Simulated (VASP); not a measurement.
# TaTc (Pm-3m) in VASP: further runs

TaTc is run at these levels: PBEsol; tasks: relaxation of cell and atoms, single point.

All numbers are computed with VASP 6.6.1; they aren't measurements. Logs are shortened: lines on timing, memory, paths and dates and some standing lists are left out, and cuts for length are marked.

**1. The cell of the first run**

The structure is cubic, space group Pm-3m (No. 221). Conventional cell: a = 3.170 Å, b = 3.170 Å, c = 3.170 Å, α = 90.00°, β = 90.00°, γ = 90.00°. Ta (site symmetry m-3m) has 8 Tc at 2.75 Å and 6 Ta at 3.17 Å within 3.6 Å. Within 3.6 Å of Tc (site symmetry m-3m) lie 8 Ta at 2.75 Å and 6 Tc at 3.17 Å.

**2. Relaxation of cell and atoms, PBEsol**

INCAR reads:

```
SYSTEM = TaTc
ALGO = Normal ; EDIFF = 1E-7
EDIFFG = -0.03 ; ENCUT = 600
GGA = PS ; IBRION = 2
ISIF = 3 ; ISMEAR = 1
LASPH = .True. ; LCHARG = .False.
LREAL = .False. ; LWAVE = .False.
NELM = 100 ; NSW = 80
PREC = Accurate ; SIGMA = 0.1
```

KPOINTS reads:

```
k-points
0
Gamma
  13 13 13
  0 0 0
```

POSCAR reads:

```
TaTc
1.0
    3.1700000000      0.0000000000      0.0000000000
    0.0000000000      3.1700000000      0.0000000000
    0.0000000000      0.0000000000      3.1700000000
Ta Tc
1 1
Direct
    0.0000000000      0.0000000000      0.0000000000
    0.5000000000      0.5000000000      0.5000000000
```

Potentials or basis: VASP PAW PBE potentials, release 64 (Ta_pv, Tc_pv).

Started as:

```console
cat potpaw_PBE.64/Ta_pv/POTCAR potpaw_PBE.64/Tc_pv/POTCAR > POTCAR
mpirun -np 1 vasp_std > vasp.out
```

OUTCAR:

```text
SYSTEM = TaTc
   EDIFF = 1E-7
   EDIFFG = -0.03
   ENCUT = 600
   GGA = PS
   IBRION = 2
   ISIF = 3
   ISMEAR = 1
   LASPH = .True.
   LREAL = .False.
   NELM = 100
   NSW = 80
   PREC = Accurate

 ion  position               nearest neighbor table
   1  0.000  0.000  0.000-   2 2.75   2 2.75   2 2.75   2 2.75   2 2.75   2 2.75   2 2.75   2 2.75

   2  0.500  0.500  0.500-   1 2.75   1 2.75   1 2.75   1 2.75   1 2.75   1 2.75   1 2.75   1 2.75

  LATTYP: Found a simple cubic cell.
 ALAT       =     3.1700000000

  Lattice vectors:

 A1 = (   3.1700000000,   0.0000000000,   0.0000000000)
 A2 = (   0.0000000000,   3.1700000000,   0.0000000000)
 A3 = (   0.0000000000,   0.0000000000,   3.1700000000)

Analysis of symmetry for initial positions (statically):
=====================================================================
 Subroutine PRICEL returns:
 Original cell was already a primitive cell.

 Routine SETGRP: Setting up the symmetry group for a
 simple cubic supercell.

 Subroutine GETGRP returns: Found 48 space group operations
 (whereof 48 operations were pure point group operations)
 out of a pool of 48 trial point group operations.

The static configuration has the point symmetry O_h .

Analysis of symmetry for dynamics (positions and initial velocities):
=====================================================================
 Subroutine PRICEL returns:
 Original cell was already a primitive cell.

 Routine SETGRP: Setting up the symmetry group for a
 simple cubic supercell.

 Subroutine GETGRP returns: Found 48 space group operations
 (whereof 48 operations were pure point group operations)
 out of a pool of 48 trial point group operations.

The dynamic configuration has the point symmetry O_h .

 Subroutine INISYM returns: Found 48 space group operations
 (whereof 48 operations are pure point group operations),
 and found     1 'primitive' translations

----------------------------------------------------------------------------------------

                                     Primitive cell

  volume of cell :      31.8550

  direct lattice vectors                    reciprocal lattice vectors
     3.170000000  0.000000000  0.000000000     0.315457413  0.000000000  0.000000000
     0.000000000  3.170000000  0.000000000     0.000000000  0.315457413  0.000000000
     0.000000000  0.000000000  3.170000000     0.000000000  0.000000000  0.315457413

  length of vectors
     3.170000000  3.170000000  3.170000000     0.315457413  0.315457413  0.315457413

  position of ions in fractional coordinates (direct lattice)
     0.000000000  0.000000000  0.000000000
     0.500000000  0.500000000  0.500000000

  ion indices of the primitive-cell ions
   primitive index   ion index
                 1           1
                 2           2

----------------------------------------------------------------------------------------

 KPOINTS: k-points

Automatic generation of k-mesh.
 Grid dimensions read from file:
 generate k-points for:   13   13   13

 Generating k-lattice:

  Cartesian coordinates                     Fractional coordinates (reciprocal lattice)
     0.024265955  0.000000000  0.000000000     0.076923077  0.000000000  0.000000000
     0.000000000  0.024265955  0.000000000     0.000000000  0.076923077  0.000000000
     0.000000000  0.000000000  0.024265955     0.000000000  0.000000000  0.076923077

  Length of vectors
     0.024265955  0.024265955  0.024265955

  Shift w.r.t. Gamma in fractional coordinates (k-lattice)
     0.000000000  0.000000000  0.000000000

 Subroutine IBZKPT returns following result:
 ===========================================

 Found     84 irreducible k-points:

 Following reciprocal coordinates:
            Coordinates               Weight
  0.000000  0.000000  0.000000      1.000000
  0.076923  0.000000  0.000000      6.000000
  0.153846  0.000000  0.000000      6.000000
  0.230769  0.000000  0.000000      6.000000
  0.307692  0.000000  0.000000      6.000000
  0.384615  0.000000  0.000000      6.000000
[... 16 lines left out ...]
  0.307692  0.307692  0.000000     12.000000
  0.384615  0.307692  0.000000     24.000000
 [... further k-points ...]
   k-points           NKPTS =     84   k-points in BZ     NKDIM =     84   number of bands    NBANDS=     16
   number of dos      NEDOS =    301   number of ions     NIONS =      2
   total plane-waves  NPLWV =  21952
   dimension x,y,z NGX =    28 NGY =   28 NGZ =   28
   dimension x,y,z NGXF=    56 NGYF=   56 NGZF=   56
   ions per type =               1   1
   NGX,Y,Z   is equivalent  to a cutoff of  14.68, 14.68, 14.68 a.u.
   NGXF,Y,Z  is equivalent  to a cutoff of  29.37, 29.37, 29.37 a.u.
 SYSTEM =  TaTc
   PREC   = accura    normal or accurate (medium, high low for compatibility)
   ISTART =      0    job   : 0-new  1-cont  2-samecut
   ICHARG =      2    charge: 1-file 2-atom 10-const
   ISPIN  =      1    spin polarized calculation?
   LNONCOLLINEAR =      F non collinear calculations
   LSORBIT =      F    spin-orbit coupling
   LASPH  =      T    aspherical Exc in radial PAW
   ENCUT  =  600.0 eV  44.10 Ry    6.64 a.u.   6.33  6.33  6.33*2*pi/ulx,y,z
   NELM   =    100;   NELMIN=  2; NELMDL= -5     # of ELM steps
   EDIFF  = 0.1E-06   stopping-criterion for ELM
   LREAL  =      F    real-space projection
   EDIFFG = -.3E-01   stopping-criterion for IOM
   NSW    =     80    number of steps for IOM
   IBRION =      2    ionic relax: 0-MD 1-quasi-New 2-CG
   NFREE  =      1    steps in history (QN), initial steepest desc. (CG)
   ISIF   =      3    stress and relaxation
   ISYM   =      2    0-nonsym 1-usesym 2-fastsym
   POTIM  = 0.5000    time-step for ionic-motion
   TEBEG  =    0.0;   TEEND  =   0.0 temperature during run
   PSTRESS=    0.0 pullay stress
   NELECT =      24.0000    total number of electrons
   NUPDOWN=      -1.0000    fix difference up-down
   EMIN   =  10.00;   EMAX   =-10.00  energy-range for DOS
   EFERMI =   0.00;   METHOD = LEGACY
   ISMEAR =     1;   SIGMA  =   0.10  broadening in eV -4-tet -1-fermi 0-gaus
   EFERMI_NEDOS =   21; number of points for ismear=-14 and -15
   IALGO  =     38    algorithm
   IMIX   =      4    mixing-type and parameters
     AMIX     =   0.40;   BMIX     =  1.00
     AMIX_MAG =   1.60;   BMIX_MAG =  1.00
  volume/ion in A,a.u.               =      15.93       107.48
  Fermi-wavevector in a.u.,A,eV,Ry     =   1.489656  2.815042 30.192347  2.219075
  Thomas-Fermi vector in A             =   2.602537
   LORBIT       =      0    0 simple, 1 ext, 2 COOP (PROOUT), +10 PAW based schemes
   GGA     = PS    functional components
   LHFCALC =     F    Hartree Fock is set to
   AEXX    =    0.0000 exact exchange contribution
   IVDW    =     0    specifies the selected vdW correction
   LEPSILON=     F    determine dielectric tensor
   LRPA    =     F    only Hartree local field effects (RPA)
 conjugate gradient relaxation of ions
 non-spin polarized calculation
 Methfessel and Paxton  Order N= 1 SIGMA  =   0.10
  energy-cutoff  :      600.00
  volume of cell :       31.86
 maximum number of plane-waves:      1080
 NGX is ok and might be reduce to    28
   NGX = 13   NGY = 13   NGZ = 13

--------------------------------------- Ionic step        1  -------------------------------------------

 number of electron      24.0000002 magnetization

 Free energy of the ion-electron system (eV)
  ---------------------------------------------------
  ext. energy  EPLUGINS =         0.00000000
  ---------------------------------------------------
  free energy    TOTEN  =       -24.76853152 eV

  energy without entropy =      -24.76707978  energy(sigma->0) =      -24.76804761

------------------------ aborting loop because EDIFF is reached ----------------------------------------

  FORCE on cell =-STRESS in cart. coord.  units (eV):
  Direction    XX          YY          ZZ          XY          YZ          ZX
  --------------------------------------------------------------------------------------
  -------------------------------------------------------------------------------------
  Total       -0.8790760     -0.8790760     -0.8790760      0.0000000      0.0000000      0.0000000
  in kB      -44.2139425    -44.2139425    -44.2139425      0.0000000      0.0000000      0.0000000
  external PRESSURE =     -44.2139425 kB  Pullay stress =       0.0000000 kB
[... 21 lines left out ...]
  energy  without entropy=      -24.7670797834  energy(sigma->0) =      -24.76804761

--------------------------------------- Ionic step        2  -------------------------------------------

 number of electron      24.0000001 magnetization

 E-fermi :  10.1004     XC(G=0): -13.7140

 val. band max:       10.0991426242   @ k =   0.4615   0.1538   0.0769
 cond. band min:      10.1219800105   @ k =   0.3846   0.1538   0.0000
 fundamental gap:      0.0228373863
 Fermi energy:        10.1004472231

 k-point     1 :       0.0000    0.0000    0.0000
  band No.  band energies     occupation
      1     -28.7001      2.00000
      2     -28.7001      2.00000
      3     -28.7001      2.00000
      4     -24.1159      2.00000
      5     -24.1159      2.00000
      6     -24.1159      2.00000
[... 8 lines left out ...]
     15      15.5344      0.00000
     16      15.5344      0.00000
[... 470 lines left out ...]
  energy  without entropy=      -24.7135312927  energy(sigma->0) =      -24.71368175

--------------------------------------- Ionic step        3  -------------------------------------------

 number of electron      24.0000000 magnetization

 Free energy of the ion-electron system (eV)
  ---------------------------------------------------
  ext. energy  EPLUGINS =         0.00000000
  ---------------------------------------------------
  free energy    TOTEN  =       -24.77603406 eV

  energy without entropy =      -24.77469731  energy(sigma->0) =      -24.77558848

 E-fermi :   9.4840     XC(G=0): -13.4488

 val. band max:        9.4783649102   @ k =   0.4615   0.4615   0.1538
 cond. band min:       9.5120337060   @ k =   0.4615   0.1538   0.0769
 fundamental gap:      0.0336687958
 Fermi energy:         9.4840190093

 k-point     1 :       0.0000    0.0000    0.0000
  band No.  band energies     occupation
      1     -29.2990      2.00000
      2     -29.2990      2.00000
      3     -29.2990      2.00000
      4     -24.8601      2.00000
      5     -24.8601      2.00000
      6     -24.8601      2.00000
[... 8 lines left out ...]
     15      14.5844      0.00000
     16      14.5844      0.00000
[... 466 lines left out ...]
  FREE ENERGIE OF THE ION-ELECTRON SYSTEM (eV)
  ---------------------------------------------------
  free  energy   TOTEN  =       -24.7760340641 eV

  energy  without entropy=      -24.7746973059  energy(sigma->0) =      -24.77558848

 reached required accuracy - stopping structural energy minimisation
```

Run time: 57 s. Hardware: 1 thread of Intel Xeon 6975P-C, shared host; peak memory 0.21 GiB.

What came out:

- Free energy: -24.7760 eV
- Relaxed volume: 15.66 Å³/atom
- Relaxed cell: a = 3.152 Å, b = 3.152 Å, c = 3.152 Å, α = 90.00°, β = 90.00°, γ = 90.00°
- Space group after relaxing (to 0.1 Å): Pm-3m (No. 221)
- Energy gained by relaxing: 3.8 meV/atom
- Ionic steps: 3
- Pressure after relaxing: -0.1 GPa
- Band gap on the k mesh: zero (bands 12 and 13 overlap by 1.64 eV)

Step by step:
| step | energy change (eV) | largest force (eV/Å) | pressure (GPa) | volume (Å³) |
| --- | --- | --- | --- | --- |
| 1 | 0.0000 | 0.0000 | -4.42 | 31.86 |
| 2 | 0.0548 | 0.0000 | 14.47 | 29.87 |
| 3 | -0.0075 | 0.0000 | -0.06 | 31.33 |

Final structure:
```
Ta Tc
1.0
     3.15243    0.00000    0.00000
     0.00000    3.15243    0.00000
     0.00000    0.00000    3.15243
Ta Tc
1 1
Direct
  0.00000 0.00000 0.00000
  0.50000 0.50000 0.50000
```

Caveat: the PAW data sets were made with another functional, which shifts forces and pressure a little; spin-orbit coupling is left out, which moves the levels of the heavy elements.

[end of part 1 of 2]
